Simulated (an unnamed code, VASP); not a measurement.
# Cross-check of HfSeS between VASP and the unnamed code, part 3 of 3

Aim: how closely do two programs agree when they are given the same cell, functional and k mesh? The cell is taken from a series of runs on this material, whose earlier steps may have relaxed, scaled, displaced or heated it; both programs get it as it stands.

VASP 6.6.1 and the unnamed code.

So far: The structure; the unnamed code: zone-centre phonons, LDA, pair 1; VASP: zone-centre phonons, LDA, pair 1; Side by side.

### Step 5. VASP: zone-centre phonons, LDA, pair 2

Level of this step: LDA; plane waves and PAW (Hf_pv, S, Se) (VASP).

Second derivatives magnify differences that forces hide, and they need a tight electronic threshold.

The input, INCAR:

```
SYSTEM = HfSeS
PREC = Accurate
ENCUT = 500
EDIFF = 1E-08
NELM = 120
ISMEAR = 0
SIGMA = 0.01
LREAL = .FALSE.
ALGO = Normal
GGA = PW92
NBANDS = 17
LASPH = .TRUE.
LORBIT = 11
LWAVE = .FALSE.
LCHARG = .FALSE.
ISIF = 2
IBRION = 8
GGA_COMPAT = .FALSE.
EFERMI = MIDGAP
NELMDL = -8
KPAR = 2
```

The input, POSCAR:

```
HfSeS
1.0
    3.7638365414      0.0000000000      0.0000000000
   -1.8819182707      3.1342096735      0.0000000000
    0.0000000000      0.0000000000     30.0000000000
Hf S Se
1 1 1
Direct
    0.9993094606      0.9986189213      0.3348492213
    0.3367589031      0.6735178063      0.3797096480
    0.6639316362      0.3278632724      0.2821077974
```

The input, KPOINTS:

```
Automatic mesh
0
Gamma
12 12 1
0 0 0
```

The projector-augmented-wave data sets are Hf_pv, S and Se (LDA family, release 64).

Started as:

```
mpirun -np 2 vasp_std
```

Numbers of over 12 decimals in the logs are rounded to 6 here.

The program printed:

```text
[banner, memory and clock lines left out]
running    2 mpi-ranks, on    1 nodes
[...]
[... a notice as in an earlier step ...]

 LDA part: xc-table for (Slater(with rela. corr.)+PW92), standard interpolation
 POSCAR, INCAR and KPOINTS ok, starting setup
[...]
entering main loop
       N       E                     dE             d eps       ncg     rms          rms(c)
DAV:   1     0.111448683023E+03    0.11145E+03   -0.88975E+03  1806   0.878E+02
DAV:   2    -0.101309590635E+02   -0.12158E+03   -0.11882E+03  1939   0.164E+02
DAV:   3    -0.251484844536E+02   -0.15018E+02   -0.14965E+02  2063   0.577E+01
DAV:   4    -0.253985053088E+02   -0.25002E+00   -0.24941E+00  2096   0.916E+00
[...]
DAV:  30    -0.237510964996E+02   -0.36382E-07    0.34457E-10  1518   0.404E-05    0.548E-05
DAV:  31    -0.237510965102E+02   -0.10524E-07    0.44090E-10  1440   0.246E-05    0.572E-06
DAV:  32    -0.237510965126E+02   -0.24643E-08    0.47313E-10  1298   0.116E-05
   1 F= -.23751097E+02 E0= -.23751097E+02  d E =0.000000E+00
[...]
RMM:  13    -0.796894379700E-01   -0.46824E-07   -0.57263E-08  2740   0.373E-05    0.608E-06
RMM:  14    -0.796894544329E-01   -0.16463E-07   -0.28425E-08  2655   0.376E-05    0.553E-06
RMM:  15    -0.796894536953E-01    0.73756E-09   -0.31703E-08  2741   0.303E-05    0.641E-06
 first order change of Fermi-energy  -0.80053E-01
 force on displaced ion       3 direction 2 :   0.000  -4.027  -0.479
 Linear response progress:
  Degree of freedom:   9/  9
       N       E                     dE             d eps       ncg     rms          rms(c)
RMM:   1    -0.119409216914E+00   -0.11941E+00    0.68553E-02  3648   0.140E+00
RMM:   2    -0.119339517964E+00    0.69699E-04   -0.21896E-03  2555   0.232E-01    0.497E-01
RMM:   3    -0.119248297019E+00    0.91221E-04   -0.31565E-04  2583   0.812E-02    0.306E-01
RMM:   4    -0.119344477530E+00   -0.96181E-04   -0.14130E-04  2559   0.502E-02    0.248E-02
[...]
RMM:  11    -0.119286495537E+00   -0.15841E-06    0.29427E-08  2708   0.120E-04    0.206E-04
RMM:  12    -0.119286958100E+00   -0.46256E-06   -0.36027E-09  2845   0.306E-04    0.201E-04
RMM:  13    -0.119286950315E+00    0.77850E-08    0.49012E-08  2653   0.715E-05    0.156E-04
 first order change of Fermi-energy  -0.53804E+00
 force on displaced ion       3 direction 3 :  -0.000  -0.494  -9.784
 Linear response finished
```

From OUTCAR (step 5):

```text
  Total       -2.2140050     -0.5275424     -0.1073962      0.0000000     -0.0009960      0.0000000
  in kB      -10.0232628     -2.3882946     -0.4862052      0.0000000     -0.0045089      0.0000000
  external PRESSURE =      -4.2992542 kB  Pullay stress =       0.0000000 kB

 POSITION                                       TOTAL-FORCE (eV/Angst)
 -----------------------------------------------------------------------------------
      1.88192      3.12988     10.04548         0.000000      0.000717      0.020419
     -0.00000      2.11095     11.39129         0.000000     -0.000710     -0.042896
      1.88192      1.02759      8.46323         0.000000     -0.000007      0.022477
 -----------------------------------------------------------------------------------
    total drift:                                0.000000     -0.000007      0.000157

[... 2 further parts left out ...]
```

### Step 6. The unnamed code: zone-centre phonons, LDA, pair 2

The same cell, functional (in two slightly different forms) and mesh now go to the unnamed code, which takes its cutoff from its data sets.

The cell is taken from a series of runs on this material, whose earlier steps may have relaxed, scaled, displaced or heated it; both programs get it as it stands.

The input, input.yaml:

```yaml
crystal:
  lattice:
    - [3.7638365414, 0.0, 0.0]
    - [-1.8819182707, 3.1342096735, 0.0]
    - [0.0, 0.0, 30.0]
  atoms:
    - { symbol: Hf, position: [-0.0006905394, -0.0013810787, 0.3348492213] }
    - { symbol: S, position: [0.3367589032, 0.6735178063, 0.379709648] }
    - { symbol: Se, position: [0.6639316362, 0.3278632724, 0.2821077974] }
  periodic: [true, true, false]
kpoints:
  mp_grid: { grid: [12, 12, 1] }
hamiltonian:
  xc: lda
  pseudopotentials: { kind: paw, paw: { folder: soft_1 }, xc_functional: pbe }
scf:
  occupations: { method: fixed }
output:
  eigenvalues: true
phonons:
  method: dfpt
```

Started as:

```
dft run input.yaml --threads 8 --pin off --max-ram 16384MiB --backend cpu --events-out ev --progress --plain --runs-dir out
```

The program printed:

```text
zone centre: on kpoints.mp_grid the ground state, and the responses unless they are solved on pairs of k-points, stand on 43 of the mesh's 144 k-points, reduced under 2 symmetry operations, with k and −k counted as one. Each operation leaves every solved displacement unchanged or reverses it
[...]
Crystal: 3 atoms, lattice volume = 353.900 Å³
[...]
k-point 2: bands = [... 20 lower, -8.9955, -7.5983, -6.8219, -6.6569, -4.5359, -3.7749, -3.2043, -1.5952, ... 1 higher]
  k-point 42: bands = [... 20 lower, -9.1153, -8.5158, -8.1839, -7.4216, -3.8980, -3.2929, -2.8695, -1.1796, ... 1 higher]
[...]
ASR residual: 2.052e-5 → 0.000e0 eV/Å²; symmetrization residual: 4.067e-6 eV/Å²
  ASR residual per site (eV/Å²): 1.07e-5 2.05e-5 9.49e-6
  Γ frequencies (cm⁻¹): 0.00 0.00 0.00 103.27 110.20 215.41 225.29 228.87 299.72
[...]
[key lines of the parts left out:]
SCF converged after 14 iterations
Free energy (F): -21734.461901 eV
Fermi energy:    -5.868827 eV
```

It took 86 s on 8 threads of Arm Neoverse V1, shared host; peak memory 1.9 GiB.

### Step 7. Comparison

What differs besides the data sets and the points named for the pairs above, as far as they apply: the data sets hold 48 valence electrons in the unnamed code (on its PAW soft_1 files) and 22 in VASP. Total energies have different zeros and are not compared.

Both answers:

| quantity | unnamed code | VASP | difference |
| --- | --- | --- | --- |
| optical mode 1 (cm⁻¹) | 103.3 | 102.7 | +0.53 % |
| optical mode 2 (cm⁻¹) | 110.2 | 109.8 | +0.39 % |
| optical mode 3 (cm⁻¹) | 215.4 | 215.5 | -0.04 % |
| optical mode 4 (cm⁻¹) | 225.3 | 224.7 | +0.24 % |
| optical mode 5 (cm⁻¹) | 228.9 | 228.1 | +0.34 % |
| optical mode 6 (cm⁻¹) | 299.7 | 299.9 | -0.05 % |

Modes are paired by rising frequency, not by their patterns, so a pair may set unlike modes beside each other; they are those without the splitting of longitudinal modes. Where the cell holds vacuum, a pressure given here is an average over it and none of the material.

### Step 8. Summary of results

| Item | Value |
| --- | --- |
| r.m.s. difference of the optical zone-centre modes, each program's sorted by frequency (zone-centre phonons, LDA, pair 1) | 0.49 cm⁻¹ |
| difference in optical mode 1 to 2 (zone-centre phonons, LDA, pair 1) | +0.6 % |
| r.m.s. difference of the optical zone-centre modes, each program's sorted by frequency (zone-centre phonons, LDA, pair 2) | 0.49 cm⁻¹ |
| difference in optical mode 1 (zone-centre phonons, LDA, pair 2) | +0.5 % |

In words: The r.m.s. difference of the optical zone-centre modes, each program's sorted by frequency is 0.49 cm⁻¹ (zone-centre phonons, LDA, pair 1). The data sets hold unlike numbers of valence electrons (48 in the unnamed code and 22 in VASP), so part of the differences may come from the potentials. Among the rows given in per cent, the largest difference of the zone-centre phonons, LDA, pair 1 pair is in optical mode 1 to 2, +0.6 %. Among the rows given in per cent, the largest difference of the zone-centre phonons, LDA, pair 2 pair is in optical mode 1, +0.5 %. How closely two codes agree says nothing of how well the functional describes the real material.

[Lines on the potential files, build, host, timing and source positions are cut from VASP's logs without a mark.]

[Logs are printed without paths, hosts, clocks, repeated set-up lines and the standing remarks that a program may print on its own settings, such as how far it seeks lower states.]

[Hosts, paths, dates, database ids (printed as entryN), source tags and the programs' standing remarks are cut or masked in the printed files.]

[VASP runs that did not converge can be left out without a line of their own.]
